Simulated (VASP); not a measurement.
# HfSb2 in VASP: further runs

Runs on HfSb2. Level: PBE. Tasks: single point.

All numbers are computed with VASP 6.6.1; they aren't measurements. Logs are shortened: lines on timing, memory, paths and dates and some standing lists are left out, and cuts for length are marked.

## 1. Starting point

The cell holds a sheet with vacuum, 3 atoms: a = 5.185 Å, b = 5.185 Å, c = 24.708 Å, α = 90.00°, β = 90.00°, γ = 120.00°.

The cell was built by a generator and needn't be a form met in nature.

## 2. Single point, PBE

Contents of INCAR:

```
SYSTEM = HfSb2
ALGO = Normal ; DIPOL = 0.5 0.5 0.307
EDIFF = 1E-6 ; ENCUT = 520
GGA = PE ; IDIPOL = 3
ISIF = 2 ; ISMEAR = 0
LASPH = .TRUE. ; LCHARG = .FALSE.
LDIPOL = .TRUE. ; LREAL = .FALSE.
LWAVE = .FALSE. ; NBANDS = 17
NELM = 60 ; PREC = Accurate
SIGMA = 0.01
```

Contents of KPOINTS:

```
k-points
0
G
  9 9 1
  0 0 0
```

Contents of POSCAR:

```
HfSb2
1.0
    5.1851972897     -0.0000002435      0.0000000000
   -2.5925984340      4.4905126983      0.0000000000
    0.0000000000      0.0000000000     24.7075696000
Hf Sb
1 2
Direct
    0.0000000000      0.0000000000      0.2943038330
    0.3333333333      0.6666666667      0.3127656870
    0.6666666667      0.3333333333      0.3127656870
```

Potentials or basis: VASP PAW PBE potentials, release 64 (Hf_pv, Sb).

Started as:

```console
> cat potpaw_PBE.64/Hf_pv/POTCAR potpaw_PBE.64/Sb/POTCAR > POTCAR
> mpirun -np 1 vasp_std > vasp.out
```

OUTCAR:

```text
SYSTEM = HfSb2
   EDIFF = 1E-6
   ENCUT = 520
   GGA = PE
   ISIF = 2
   ISMEAR = 0
   LASPH = .TRUE.
   LREAL = .FALSE.
   NELM = 60
   PREC = Accurate

 ion  position               nearest neighbor table
   1  0.000  0.000  0.294-   2 3.03   3 3.03   3 3.03   2 3.03   3 3.03   2 3.03
   2  0.333  0.667  0.313-   3 2.99   3 2.99   3 2.99   1 3.03   1 3.03   1 3.03
   3  0.667  0.333  0.313-   2 2.99   2 2.99   2 2.99   1 3.03   1 3.03   1 3.03

  LATTYP: Found a hexagonal cell.
 ALAT       =     5.1851972897
 C/A-ratio  =     4.7650201563

  Lattice vectors:

 A1 = (   5.1851972897,  -0.0000002435,   0.0000000000)
 A2 = (  -2.5925984340,   4.4905126983,   0.0000000000)
 A3 = (   0.0000000000,   0.0000000000,  24.7075696000)

Analysis of symmetry for initial positions (statically):
=====================================================================
 Subroutine PRICEL returns:
 Original cell was already a primitive cell.

 Routine SETGRP: Setting up the symmetry group for a
 hexagonal supercell.

 Subroutine GETGRP returns: Found 12 space group operations
 (whereof 12 operations were pure point group operations)
 out of a pool of 24 trial point group operations.

The static configuration has the point symmetry C_6v.

Analysis of symmetry for dynamics (positions and initial velocities):
=====================================================================
 Subroutine PRICEL returns:
 Original cell was already a primitive cell.

 Routine SETGRP: Setting up the symmetry group for a
 hexagonal supercell.

 Subroutine GETGRP returns: Found 12 space group operations
 (whereof 12 operations were pure point group operations)
 out of a pool of 24 trial point group operations.

The dynamic configuration has the point symmetry C_6v.

 Subroutine INISYM returns: Found 12 space group operations
 (whereof 12 operations are pure point group operations),
 and found     1 'primitive' translations

----------------------------------------------------------------------------------------

                                     Primitive cell

  volume of cell :     575.2958

  direct lattice vectors                    reciprocal lattice vectors
     5.185197290 -0.000000243  0.000000000     0.192856698  0.111345854  0.000000000
    -2.592598434  4.490512698  0.000000000     0.000000010  0.222691727  0.000000000
     0.000000000  0.000000000 24.707569600     0.000000000  0.000000000  0.040473426

  length of vectors
     5.185197290  5.185197290 24.707569600     0.222691727  0.222691727  0.040473426

  position of ions in fractional coordinates (direct lattice)
[... 78 lines left out ...]
   PSTRESS=    0.0 pullay stress
   NELECT =      20.0000    total number of electrons
   NUPDOWN=      -1.0000    fix difference up-down
   EMIN   =  10.00;   EMAX   =-10.00  energy-range for DOS
   EFERMI =   0.00;   METHOD = LEGACY
   ISMEAR =     0;   SIGMA  =   0.01  broadening in eV -4-tet -1-fermi 0-gaus
   EFERMI_NEDOS =   21; number of points for ismear=-14 and -15
   IALGO  =     38    algorithm
   IMIX   =      4    mixing-type and parameters
     AMIX     =   0.40;   BMIX     =  1.00
     AMIX_MAG =   1.60;   BMIX_MAG =  1.00
  volume/ion in A,a.u.               =     191.77      1294.10
  Fermi-wavevector in a.u.,A,eV,Ry     =   0.534303  1.009687  3.884190  0.285480
  Thomas-Fermi vector in A             =   1.558647
   LORBIT       =      0    0 simple, 1 ext, 2 COOP (PROOUT), +10 PAW based schemes
   GGA     = PE    functional components
   LHFCALC =     F    Hartree Fock is set to
   AEXX    =    0.0000 exact exchange contribution
   IVDW    =     0    specifies the selected vdW correction
   LEPSILON=     F    determine dielectric tensor
   LRPA    =     F    only Hartree local field effects (RPA)
 non-spin polarized calculation
 Gauss-broadening in eV      SIGMA  =   0.01
  energy-cutoff  :      520.00
  volume of cell :      575.30
 maximum number of plane-waves:     15595
 NGX is ok and might be reduce to    40
   NGX = 19   NGY = 19   NGZ = 91

 number of electron      19.9999998 magnetization

 dipolmoment           0.000000      0.000000      0.137017 electrons x Angstroem

 Free energy of the ion-electron system (eV)
  ---------------------------------------------------
  ext. energy  EPLUGINS =         0.00000000
  ---------------------------------------------------
  free energy    TOTEN  =       -16.03538663 eV

  energy without entropy =      -16.03538663  energy(sigma->0) =      -16.03538663

 E-fermi :  -2.4795     XC(G=0):  -1.9853

 val. band max:       -2.5366594187   @ k =   0.0000   0.0000   0.0000
 cond. band min:      -2.3985935452   @ k =   0.0000   0.0000   0.0000
 fundamental gap:      0.1380658734
 Fermi energy:        -2.4795259235

 k-point     1 :       0.0000    0.0000    0.0000
  band No.  band energies     occupation
      1     -34.6459      2.00000
      2     -33.9172      2.00000
      3     -33.9172      2.00000
      4     -13.5002      2.00000
      5      -8.2665      2.00000
      6      -6.2525      2.00000
[... 217 lines left out ...]
      4     -11.5913      2.00000
      5     -11.5913      2.00000
      6      -7.6509      2.00000
[... 9 lines left out ...]
     16       1.2692      0.00000
     17       1.2692      0.00000

------------------------ aborting loop because EDIFF is reached ----------------------------------------

 vacuum level on the upper side and lower side of the slab       (xc-potential included)         0.515        -0.527

  FORCE on cell =-STRESS in cart. coord.  units (eV):
  Direction    XX          YY          ZZ          XY          YZ          ZX
  --------------------------------------------------------------------------------------
  -------------------------------------------------------------------------------------
  Total       -0.0636535     -0.0636535     -0.0048997      0.0000000      0.0000000      0.0000000
  in kB       -0.1772725     -0.1772725     -0.0136454      0.0000000      0.0000000      0.0000000
  external PRESSURE =      -0.1227301 kB  Pullay stress =       0.0000000 kB

 VOLUME and BASIS-vectors are now :
 -----------------------------------------------------------------------------
  energy-cutoff  :      520.00
  volume of cell :      575.30
      direct lattice vectors                 reciprocal lattice vectors
     5.185197290 -0.000000243  0.000000000     0.192856698  0.111345854  0.000000000
    -2.592598434  4.490512698  0.000000000     0.000000010  0.222691727  0.000000000
     0.000000000  0.000000000 24.707569600     0.000000000  0.000000000  0.040473426

 POSITION                                       TOTAL-FORCE (eV/Angst)
 -----------------------------------------------------------------------------------
      0.00000      0.00000      7.27153         0.000000      0.000000      0.007497
      0.00000      2.99368      7.72768         0.000000      0.000000     -0.003748
      2.59260      1.49684      7.72768        -0.000000     -0.000000     -0.003748
 -----------------------------------------------------------------------------------
    total drift:                               -0.000000     -0.000000      0.000062

  FREE ENERGIE OF THE ION-ELECTRON SYSTEM (eV)
  ---------------------------------------------------
  free  energy   TOTEN  =       -16.0353866324 eV

  energy  without entropy=      -16.0353866324  energy(sigma->0) =      -16.03538663

 vacuum level on the upper side and lower side of the slab         2.033         0.949
```

OSZICAR:

```text
N       E                     dE             d eps       ncg     rms          rms(c)
DAV:   1     0.691172213910E+02    0.69117E+02   -0.72783E+03   520   0.749E+02
DAV:   2    -0.915836728152E+01   -0.78276E+02   -0.75662E+02   544   0.127E+02
DAV:   3    -0.175932317588E+02   -0.84349E+01   -0.82523E+01   588   0.373E+01
[... 15 lines left out ...]
DAV:  19    -0.160353646750E+02   -0.62726E-04   -0.43759E-06   477   0.473E-03    0.154E-03
DAV:  20    -0.160353779596E+02   -0.13285E-04   -0.60584E-07   443   0.186E-03    0.649E-04
DAV:  21    -0.160353846284E+02   -0.66688E-05   -0.32263E-07   399   0.132E-03    0.308E-04
DAV:  22    -0.160353861079E+02   -0.14796E-05   -0.45503E-08   448   0.520E-04    0.160E-04
DAV:  23    -0.160353866324E+02   -0.52446E-06   -0.93878E-09   384   0.277E-04
   1 F= -.16035387E+02 E0= -.16035387E+02  d E =-.928037E-18
```

stdout:

```text
POSCAR found type information on POSCAR HfSb
 POSCAR found :  2 types and       3 ions
 scaLAPACK will be used
 LDA part: xc-table for (Slater+PW92), standard interpolation
 POSCAR, INCAR and KPOINTS ok, starting setup
 FFT: planning ... GRIDC
 FFT: planning ... GRID_SOFT
 FFT: planning ... GRID
 WAVECAR not read
 entering main loop
```

Run time: 1.7 min. Hardware: 1 thread of AMD EPYC 9R45 (Zen 5), shared host; peak memory 0.68 GiB.

Results:

* Free energy: -16.0354 eV
* Largest force: 0.007 eV/Å
* Band gap on the k mesh: 0.14 eV, direct

Forces on the atoms (eV/Å):
```
Hf   0.000  0.000  0.007
Sb   0.000  0.000 -0.004
Sb   0.000  0.000 -0.004
```

Levels at points of the mesh, in eV from the valence-band top:
```tsv
k point	band 7	band 8	band 9	band 10	band 11	band 12	band 13	band 14
(0.00, 0.00, 0.00)	-3.72	-2.69	0.00	0.00	0.14	1.45	1.45	1.97
```

Caveat: spin-orbit coupling is left out, which moves the levels of the heavy elements.

(Part 1 of 2 ends here.)
